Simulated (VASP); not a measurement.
# SrCo2P2: convergence with the SCF solver and k-mesh, part 2 of 4

How sensitive are energy, pressure and forces of SrCo2P2 to the SCF solver and k-mesh? The series runs use r2SCAN. The start is a cell from a database of measured crystal structures.

VASP 6.6.1; r2SCAN, spin-polarised from a ferromagnetic start; plane waves and PAW (Sr_sv, Co, P).

Still holding for the runs below: The magnetic state follows from one typed start and may not be the lowest.

So far. Step 3 (SCF solver: ALGO = Fast): Against the first of the series the energy stays within 0.01 meV an atom; the pressure moves by -0.05 GPa, after 21 cycles in 3.7 min. Step 4 (SCF solver: ALGO = VeryFast): Against the first of the series the energy stays within 0.01 meV an atom; the pressure moves by -0.06 GPa, after 34 cycles in 6.1 min.

### Step 5. SCF solver: ALGO = All

Contents of INCAR:

```
SYSTEM = SrCo2P2
PREC = Accurate
ENCUT = 400
EDIFF = 1E-06
NELM = 100
ISMEAR = -1
SIGMA = 0.05
LREAL = .FALSE.
ALGO = All
METAGGA = R2SCAN
LASPH = .TRUE.
NBANDS = 30
ISPIN = 2
MAGMOM = 0 2 2 0 0
LMAXMIX = 4
LORBIT = 11
LWAVE = .FALSE.
LCHARG = .FALSE.
KPAR = 4
ISIF = 2
```

Contents of POSCAR:

```
SrCo2P2
1.0
    0.0000000000     -3.7940000000      0.0000000000
   -3.7940000000      0.0000000000      0.0000000000
    1.8970000000     -1.8970000000     -5.8050000000
Sr Co P
1 2 2
Direct
    0.0000000000      0.0000000000      0.0000000000
    0.7500000000      0.7500000000      0.5000000000
    0.2500000000      0.2500000000      0.5000000000
    0.3525000000      0.6475000000      0.2950000000
    0.6475000000      0.3525000000      0.7050000000
```

Contents of KPOINTS:

```
Automatic mesh
0
Gamma
7 7 7
0 0 0
```

The projector-augmented-wave data sets are Sr_sv, Co and P (PBE family, release 64).

The run is started by

```
mpirun -np 4 vasp_std
```

Log:

```text
[... set-up lines as in an earlier step ...]
 entering main loop
       N       E                     dE             d eps       ncg     rms           ort
DAV:   1     0.205694861362E+03    0.20569E+03   -0.16572E+04  1200   0.123E+03
DAV:   2    -0.556741402174E+02   -0.26137E+03   -0.24736E+03  1200   0.285E+02
DAV:   3    -0.749919247202E+02   -0.19318E+02   -0.18694E+02  1200   0.879E+01
DAV:   4    -0.759016704992E+02   -0.90975E+00   -0.89985E+00  1200   0.168E+01
DAV:   5    -0.759196152450E+02   -0.17945E-01   -0.17933E-01  1200   0.193E+00
SDA:   6    -0.218227918451E+02    0.54097E+02   -0.17933E-01  1200   0.593E+03   0.000E+00
 gam= 0.000 g(H,U,f)=  0.227E+03 0.318E+03 0.476E+02 ort(H,U,f) = 0.000E+00 0.000E+00 0.000E+00
 gam= 0.000 trial= 0.400  step=  0.1502 mean=  0.4000
CGA:   7    -0.612783918576E+02   -0.39456E+02   -0.44512E+02  1200   0.862E+01  -0.529E+02
 gam= 0.015 g(H,U,f)=  0.792E+01 0.674E+00 0.263E-01 ort(H,U,f) =-0.430E+02-0.919E+01-0.693E+00
 gam= 0.015 trial= 0.375  step=  0.3122 mean=  0.3750
[...]
gam= 0.570 trial= 0.548  step=  0.3061 mean=  0.5479
CGA:  25    -0.637056923850E+02   -0.33893E-05   -0.33472E-05  1200   0.168E-04  -0.349E-06
 gam= 0.703 g(H,U,f)=  0.108E-04 0.533E-05 0.584E-06 ort(H,U,f) = 0.617E-06-0.164E-05 0.674E-06
 gam= 0.703 trial= 0.524  step=  0.6401 mean=  0.5237
CGA:  26    -0.637056976461E+02   -0.52611E-05   -0.52837E-05  1200   0.486E-05  -0.380E-06
 gam= 0.290 g(H,U,f)=  0.359E-05 0.953E-06 0.317E-06 ort(H,U,f) =-0.244E-05 0.125E-05 0.814E-06
 gam= 0.290 trial= 0.535  step=  0.6234 mean=  0.5354
CGA:  27    -0.637056991042E+02   -0.14582E-05   -0.14791E-05  1200   0.884E-05  -0.484E-06
 gam= 1.820 g(H,U,f)=  0.462E-05 0.397E-05 0.249E-06 ort(H,U,f) =-0.338E-06-0.471E-06 0.325E-06
 gam= 1.820 trial= 0.544  step=  0.3709 mean=  0.5442
CGA:  28    -0.637057006295E+02   -0.15253E-05   -0.14757E-05  1200   0.186E-05  -0.578E-06
 gam= 0.211 g(H,U,f)=  0.162E-05 0.148E-06 0.899E-07 ort(H,U,f) =-0.179E-05 0.581E-06 0.634E-06
 gam= 0.211 trial= 0.527  step=  0.5761 mean=  0.5268
CGA:  29    -0.637057011281E+02   -0.49855E-06   -0.50100E-06  1200   0.310E-05  -0.126E-06
 gam= 1.667 g(H,U,f)=  0.170E-05 0.129E-05 0.112E-06 ort(H,U,f) =-0.226E-07-0.283E-06 0.179E-06
 gam= 1.667 trial= 0.532  step=  0.3279 mean=  0.5318
 final diagonalization occupied
   1 F= -.63705701E+02 E0= -.63695578E+02  d E =-.202459E-01  mag=     1.0601
```

Elapsed: 4.3 min, on 4 MPI ranks of Intel Xeon Platinum 8124M at 3.00GHz (Skylake/Cascade Lake), shared host; peak memory 1.6 GiB.

OUTCAR, selected parts (step 5):

```text
  Total       -2.1135535     -2.1135535     -2.5321774      0.0000000      0.0000000     -0.0000000
  in kB      -40.5253666    -40.5253666    -48.5520787      0.0000000      0.0000000     -0.0000000
  external PRESSURE =     -43.2009373 kB  Pullay stress =       0.0000000 kB

 POSITION                                       TOTAL-FORCE (eV/Angst)
 -----------------------------------------------------------------------------------
      0.00000      0.00000      0.00000         0.000000      0.000000      0.000000
     -1.89700     -3.79400     -2.90250         0.000000     -0.000000      0.000000
      0.00000     -1.89700     -2.90250        -0.000000      0.000000      0.000000
     -1.89700     -1.89700     -1.71248         0.000000     -0.000000     -1.189891
      0.00000     -3.79400     -4.09252        -0.000000      0.000000      1.189891
 -----------------------------------------------------------------------------------
    total drift:                               -0.000000     -0.000000     -0.000000

  FREE ENERGIE OF THE ION-ELECTRON SYSTEM (eV)
  ---------------------------------------------------
  free  energy   TOTEN  =       -63.7057011281 eV

  energy  without entropy=      -63.6854552670  energy(sigma->0) =      -63.69557820

[... 3 parts as in an earlier step ...]

[... 1 further part left out ...]
[key lines of the parts left out:]
E-fermi :   7.1177
```

Against the first of the series the energy stays within 0.01 meV an atom; the pressure moves by -0.07 GPa, after 29 cycles in 4.3 min.

### Step 6. SCF solver: ALGO = Damped

Changes to INCAR since step 5:

```diff
@@ -8,3 +8,3 @@
 LREAL = .FALSE.
-ALGO = All
+ALGO = Damped
 METAGGA = R2SCAN
```

POSCAR is that of step 5.

KPOINTS is that of step 5.

The run is started by

```
mpirun -np 4 vasp_std
```

Log:

```text
[... set-up lines as in an earlier step ...]
 entering main loop
       N       E                     dE             d eps       ncg     rms           ort
DAV:   1     0.367037538249E+03    0.36704E+03   -0.14576E+04  1200   0.123E+03
DAV:   2     0.289603359711E+02   -0.33808E+03   -0.31663E+03  1200   0.354E+02
DAV:   3    -0.541449970132E+02   -0.83105E+02   -0.78272E+02  1200   0.162E+02
DAV:   4    -0.718703099334E+02   -0.17725E+02   -0.16870E+02  1200   0.784E+01
[...]
DMP:  45    -0.637056974068E+02   -0.18391E-05   -0.15406E-05  1200   0.213E-05   0.449E-05
DMP:  46    -0.637056987174E+02   -0.13106E-05   -0.11141E-05  1200   0.154E-05   0.326E-05
DMP:  47    -0.637056996529E+02   -0.93556E-06   -0.80412E-06  1200   0.111E-05   0.235E-05
 final diagonalization occupied
   1 F= -.63705700E+02 E0= -.63695595E+02  d E =-.202086E-01  mag=     1.0635
```

Run time: 4.8 min. Hardware: 4 MPI ranks; peak memory 1.5 GiB; 19 min of CPU time.

OUTCAR, selected parts (step 6):

```text
  Total       -2.1079677     -2.1079677     -2.5352111      0.0000000      0.0000000      0.0000000
  in kB      -40.4182643    -40.4182643    -48.6102469      0.0000000      0.0000000      0.0000000
  external PRESSURE =     -43.1489252 kB  Pullay stress =       0.0000000 kB

 POSITION                                       TOTAL-FORCE (eV/Angst)
 -----------------------------------------------------------------------------------
      0.00000      0.00000      0.00000         0.000000     -0.000000     -0.000000
     -1.89700     -3.79400     -2.90250         0.000000     -0.000000     -0.000000
      0.00000     -1.89700     -2.90250        -0.000000      0.000000     -0.000000
     -1.89700     -1.89700     -1.71248        -0.000000      0.000000     -1.189177
      0.00000     -3.79400     -4.09252         0.000000     -0.000000      1.189177
 -----------------------------------------------------------------------------------
    total drift:                               -0.000000     -0.000000     -0.000000

  FREE ENERGIE OF THE ION-ELECTRON SYSTEM (eV)
  ---------------------------------------------------
  free  energy   TOTEN  =       -63.7056996529 eV

  energy  without entropy=      -63.6854910042  energy(sigma->0) =      -63.69559533

 magnetization (x)
# of ion       s       p       d       tot
------------------------------------------
    1        0.001   0.001   0.006   0.008
    2        0.007  -0.007   0.541   0.542
    3        0.007  -0.007   0.541   0.542
    4        0.002   0.002   0.000   0.004
    5        0.002   0.002   0.000   0.004
--------------------------------------------------
tot          0.020  -0.009   1.088   1.099

[... 2 parts as in an earlier step ...]

[... 1 further part left out ...]
[key lines of the parts left out:]
E-fermi :   7.1179
```

Against the first of the series the energy stays within 0.01 meV an atom; the pressure moves by -0.06 GPa, after 47 cycles in 4.8 min.

### Step 7. SCF solver: AMIX = 0.1, BMIX = 0.01

Changes to INCAR since step 6:

```diff
@@ -8,3 +8,3 @@
 LREAL = .FALSE.
-ALGO = Damped
+ALGO = Normal
 METAGGA = R2SCAN
@@ -20 +20,3 @@
 ISIF = 2
+AMIX = 0.1
+BMIX = 0.01
```

POSCAR is that of step 6.

KPOINTS is that of step 6.

The run is started by

```
mpirun -np 4 vasp_std
```

Log:

```text
[... set-up lines as in an earlier step ...]
 entering main loop
       N       E                     dE             d eps       ncg     rms          rms(c)
[... 5 cycles as in an earlier step ...]
DAV:   6    -0.637960523462E+02    0.12124E+02   -0.20111E+01  7332   0.539E+01    0.170E+01
DAV:   7    -0.636876445627E+02    0.10841E+00   -0.16033E+00  6380   0.112E+01    0.152E+01
DAV:   8    -0.638597116890E+02   -0.17207E+00   -0.26663E+00  7196   0.131E+01    0.110E+01
DAV:   9    -0.636964385613E+02    0.16327E+00   -0.10904E+00  7352   0.110E+01    0.694E+00
[...]
DAV:  19    -0.637056994271E+02   -0.88102E-05   -0.26394E-05  6470   0.448E-02    0.198E-02
DAV:  20    -0.637057021912E+02   -0.27641E-05   -0.52313E-06  6204   0.163E-02    0.141E-02
DAV:  21    -0.637057019387E+02    0.25251E-06   -0.38373E-06  5394   0.121E-02
   1 F= -.63705702E+02 E0= -.63695581E+02  d E =-.202425E-01  mag=     1.0597
```

Run time: 2.6 min. Hardware: 4 MPI ranks; peak memory 1.1 GiB; 11 min of CPU time.

From OUTCAR (step 7):

```text
  Total       -2.0818670     -2.0818670     -2.5027974      0.0000000      0.0000000      0.0000000
  in kB      -39.9178083    -39.9178083    -47.9887464      0.0000000      0.0000000      0.0000000
  external PRESSURE =     -42.6081210 kB  Pullay stress =       0.0000000 kB

 POSITION                                       TOTAL-FORCE (eV/Angst)
 -----------------------------------------------------------------------------------
      0.00000      0.00000      0.00000        -0.000000      0.000000      0.000000
     -1.89700     -3.79400     -2.90250        -0.000000      0.000000     -0.000000
      0.00000     -1.89700     -2.90250         0.000000     -0.000000      0.000000
     -1.89700     -1.89700     -1.71248        -0.000000      0.000000     -1.189161
      0.00000     -3.79400     -4.09252         0.000000     -0.000000      1.189161
 -----------------------------------------------------------------------------------
    total drift:                               -0.000000     -0.000000     -0.000000

  FREE ENERGIE OF THE ION-ELECTRON SYSTEM (eV)
  ---------------------------------------------------
  free  energy   TOTEN  =       -63.7057019387 eV

  energy  without entropy=      -63.6854594247  energy(sigma->0) =      -63.69558068

[... 3 parts as in an earlier step ...]

[... 1 further part left out ...]
[key lines of the parts left out:]
E-fermi :   7.1175
```

Against the first of the series the energy stays within 0.01 meV an atom; the pressure moves by -0.01 GPa, after 21 cycles in 2.6 min.

### Step 8. SCF solver: AMIX = 0.8

Changes to INCAR since step 7:

```diff
@@ -20,3 +20,2 @@
 ISIF = 2
-AMIX = 0.1
-BMIX = 0.01
+AMIX = 0.8
```

POSCAR is that of step 7.

KPOINTS is that of step 7.

The run is started by

```
mpirun -np 4 vasp_std
```

Log:

```text
[... set-up lines as in an earlier step ...]
 entering main loop
       N       E                     dE             d eps       ncg     rms          rms(c)
[... 5 cycles as in an earlier step ...]
DAV:   6    -0.134143906257E+03   -0.58224E+02   -0.28420E+02  6020   0.256E+02    0.975E+01
DAV:   7    -0.785926704457E+02    0.55551E+02   -0.77485E+01  5896   0.111E+02    0.332E+01
DAV:   8    -0.629705454162E+02    0.15622E+02   -0.45384E+01  6406   0.927E+01    0.102E+01
DAV:   9    -0.636662085002E+02   -0.69566E+00   -0.85776E+00  6128   0.153E+01    0.714E+00
[...]
DAV:  21    -0.637056974227E+02   -0.43959E-05   -0.65859E-05  5936   0.778E-02    0.306E-02
DAV:  22    -0.637057003836E+02   -0.29609E-05   -0.21518E-05  5142   0.407E-02    0.153E-02
DAV:  23    -0.637057013745E+02   -0.99092E-06   -0.80358E-06  5284   0.267E-02
   1 F= -.63705701E+02 E0= -.63695581E+02  d E =-.202410E-01  mag=     1.0601
```

Run time: 2.8 min. Hardware: 4 MPI ranks; peak memory 1.1 GiB; 11 min of CPU time.

OUTCAR, selected parts (step 8):

```text
  Total       -2.1199244     -2.1199244     -2.5442050      0.0000000      0.0000000      0.0000000
  in kB      -40.6475222    -40.6475222    -48.7826974      0.0000000      0.0000000      0.0000000
  external PRESSURE =     -43.3592473 kB  Pullay stress =       0.0000000 kB

 POSITION                                       TOTAL-FORCE (eV/Angst)
 -----------------------------------------------------------------------------------
      0.00000      0.00000      0.00000         0.000000      0.000000      0.000000
     -1.89700     -3.79400     -2.90250        -0.000000     -0.000000      0.000000
      0.00000     -1.89700     -2.90250         0.000000      0.000000     -0.000000
     -1.89700     -1.89700     -1.71248         0.000000     -0.000000     -1.189141
      0.00000     -3.79400     -4.09252        -0.000000      0.000000      1.189141
 -----------------------------------------------------------------------------------
    total drift:                               -0.000000     -0.000000     -0.000000

  FREE ENERGIE OF THE ION-ELECTRON SYSTEM (eV)
  ---------------------------------------------------
  free  energy   TOTEN  =       -63.7057013745 eV

  energy  without entropy=      -63.6854604135  energy(sigma->0) =      -63.69558089

 magnetization (x)
# of ion       s       p       d       tot
------------------------------------------
    1        0.001   0.001   0.006   0.008
    2        0.007  -0.007   0.539   0.540
    3        0.007  -0.007   0.539   0.540
    4        0.002   0.002   0.000   0.004
    5        0.002   0.002   0.000   0.004
--------------------------------------------------
tot          0.020  -0.008   1.085   1.096

[... 2 parts as in an earlier step ...]

[... 1 further part left out ...]
[key lines of the parts left out:]
E-fermi :   7.1178
```

Against the first of the series the energy stays within 0.01 meV an atom; the pressure moves by -0.08 GPa, after 23 cycles in 2.8 min.

### Step 9. SCF solver: IMIX = 1, AMIX = 0.2

Changes to INCAR since step 8:

```diff
@@ -20,2 +20,3 @@
 ISIF = 2
-AMIX = 0.8
+IMIX = 1
+AMIX = 0.2
```

POSCAR is that of step 8.

KPOINTS is that of step 8.

The run is started by

```
mpirun -np 4 vasp_std
```

Log:

```text
[... set-up lines as in an earlier step ...]
 entering main loop
       N       E                     dE             d eps       ncg     rms          rms(c)
[... 5 cycles as in an earlier step ...]
DAV:   6    -0.659287177947E+02    0.99909E+01   -0.41308E+01  6594   0.813E+01    0.207E+01
DAV:   7    -0.637382825529E+02    0.21904E+01   -0.14259E+01  6146   0.555E+01    0.134E+01
DAV:   8    -0.636926758001E+02    0.45607E-01   -0.14219E+00  6824   0.148E+01    0.887E+00
DAV:   9    -0.636698296081E+02    0.22846E-01   -0.31653E-01  7562   0.592E+00    0.771E+00
[...]
DAV:  33    -0.637056983134E+02   -0.14212E-05   -0.40135E-07  2652   0.507E-03    0.445E-02
DAV:  34    -0.637056993191E+02   -0.10057E-05   -0.32322E-07  2580   0.434E-03    0.359E-02
DAV:  35    -0.637057000284E+02   -0.70935E-06   -0.21825E-07  2550   0.404E-03
   1 F= -.63705700E+02 E0= -.63695579E+02  d E =-.202429E-01  mag=     1.0606
```

The job ended after 4.1 min (4 MPI ranks; peak memory 1.1 GiB; 16 min of CPU time).

Parts of OUTCAR (step 9):

```text
  Total       -2.0991741     -2.0991741     -2.5219912      0.0000000      0.0000000      0.0000000
  in kB      -40.2496561    -40.2496561    -48.3567681      0.0000000      0.0000000      0.0000000
  external PRESSURE =     -42.9520268 kB  Pullay stress =       0.0000000 kB

 POSITION                                       TOTAL-FORCE (eV/Angst)
 -----------------------------------------------------------------------------------
      0.00000      0.00000      0.00000        -0.000000      0.000000      0.000000
     -1.89700     -3.79400     -2.90250         0.000000     -0.000000     -0.000000
      0.00000     -1.89700     -2.90250        -0.000000      0.000000      0.000000
     -1.89700     -1.89700     -1.71248         0.000000     -0.000000     -1.189660
      0.00000     -3.79400     -4.09252        -0.000000      0.000000      1.189660
 -----------------------------------------------------------------------------------
    total drift:                               -0.000000     -0.000000     -0.000000

  FREE ENERGIE OF THE ION-ELECTRON SYSTEM (eV)
  ---------------------------------------------------
  free  energy   TOTEN  =       -63.7057000284 eV

  energy  without entropy=      -63.6854570847  energy(sigma->0) =      -63.69557856

[... 3 parts as in an earlier step ...]

[... 1 further part left out ...]
[key lines of the parts left out:]
E-fermi :   7.1177
```

Against the first of the series the energy stays within 0.01 meV an atom; the pressure moves by -0.04 GPa, after 35 cycles in 4.1 min.

### Step 10. The SCF solver series as a table

This step: convergence of r2SCAN results with the solver; plane waves and PAW (VASP 6.6.1).

This step runs nothing: it gathers the runs above.

Differences are taken from the run with ALGO = Normal. Results of the series, by row:

```tsv
setting	status	energy less the reference (meV/atom)	pressure (GPa)	largest force difference (meV/Å)	moment (μB)	SCF cycles	wall time (s)
ALGO = Normal	converged	0	-4.252	0	1.062	18	140
ALGO = Fast	converged	9.08e-4	-4.303	0.186	1.06	21	221
ALGO = VeryFast	converged	0.00139	-4.316	0.187	1.06	34	366.1
ALGO = All	converged	0.001126	-4.32	0.908	1.06	29	260
ALGO = Damped	converged	-0.0023	-4.315	0.194	1.063	47	287.1
AMIX = 0.1, BMIX = 0.01	converged	6.30e-4	-4.261	0.178	1.06	21	159
AMIX = 0.8	converged	5.88e-4	-4.336	0.158	1.06	23	165
IMIX = 1, AMIX = 0.2	converged	0.001054	-4.295	0.677	1.061	35	245
```

[end of part 2 of 4]

[Lines on the potential files, build, host, timing and source positions are cut from VASP's logs without a mark.]

[Logs are printed without paths, hosts, clocks, repeated set-up lines and the standing remarks that a program may print on its own settings, such as how far it seeks lower states.]

[Hosts, paths, dates, database ids (printed as entryN), source tags and the programs' standing remarks are cut or masked in the printed files.]

[A measured line is paired with the nearest computed mode of its activity, which favours agreement.]

[In band tables of VASP the shares of atoms and orbitals are scaled to a sum of 1 inside the atoms' spheres.]
